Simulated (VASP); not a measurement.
VASP runs on Bi₂Te₃ (space group R-3m) share one base input (PBE GGA, plane waves, VASP's PBE PAW potentials (set 64)) and change the settings named in each case.

### POSCAR
```
Bi2Te3
21.9822740
  0.1027239493   0.0593076949   0.5000000000
 -0.1027239493   0.0593076949   0.5000000000
  0.0000000000  -0.1186154353   0.5000000000
Bi Te
2 3
direct
  0.6031700000   0.6031700000   0.6031700000
  0.3968300000   0.3968300000   0.3968300000
  0.7831930000   0.7831930000   0.7831930000
  0.2168070000   0.2168070000   0.2168070000
  0.0000000000   0.0000000000   0.0000000000
```

INCAR:
```
ENCUT=300
LCHARG=.False.
LMAXMIX=4   # l cut-off of mixed one-centre charges
GGA=PE   # PBE
LREAL=.False.
LWAVE=.False.
ISMEAR=-1   # Fermi-Dirac
ISIF=2   # forces and stress, cell fixed
ALGO=Normal
NELM=100
SIGMA=0.02
LASPH=.True.
EDIFF=1E-6   # SCF stop (eV)
SYSTEM=Bi2Te3
PREC=Accurate
```

File KPOINTS:
```
Automatic mesh
0
Gamma
4 4 4
0 0 0
```

POTCAR, in this order: Bi_d Te (PBE.64 set). Program: vasp_std.

| change | E(σ→0) (eV/atom) | pressure (GPa) | largest force (eV/Å) | −TS (eV) |
|---|---|---|---|---|
| base run | -3.6675 | -2.20 | 0.322 | 0.0000 |
| GGA removed, POTCAR Bi_d Te (LDA.64 set) | -4.2302 | -5.05 | 0.524 | 0.0000 |
| GGA_COMPAT = .FALSE., LNONCOLLINEAR = .TRUE., LSORBIT = .TRUE., MAGMOM = 0.0 0.0 0.0 0.0 0.0 0.0 0.0 0.0 0.0 0.0 0.0 0.0 0.0 0.0 0.0, program vasp_ncl | -4.0042 | -1.77 | 0.191 | -0.0010 |
| KPOINTS 7×7×7 Γ-centred mesh | -3.6671 | … | … | 0.0000 |

### Question
What belongs in the gaps?

### Answer

- KPOINTS 7×7×7 Γ-centred mesh, pressure (GPa): -2.12
- KPOINTS 7×7×7 Γ-centred mesh, largest force (eV/Å): 0.305

Energies of different potentials or functionals have different zeros.  Unless said otherwise, spin-orbit coupling is left out, though it shifts the bands of the heavy elements here. At 300 eV the pressure can carry a Pulay error.

Left out are runs that ran out of time, are held back, or changed the cell or the kind of run, fixed moments of cells without a moment, rows past the twelfth, gaps on odd meshes, pressures of charged cells and columns that move by less than the noise.

The structure comes from a computed database's Bi2Te3 entry; how it stands against other phases isn't given here. The cell was not relaxed at this level, forces remain on its atoms, its lattice was scaled by up to 2.5 %.
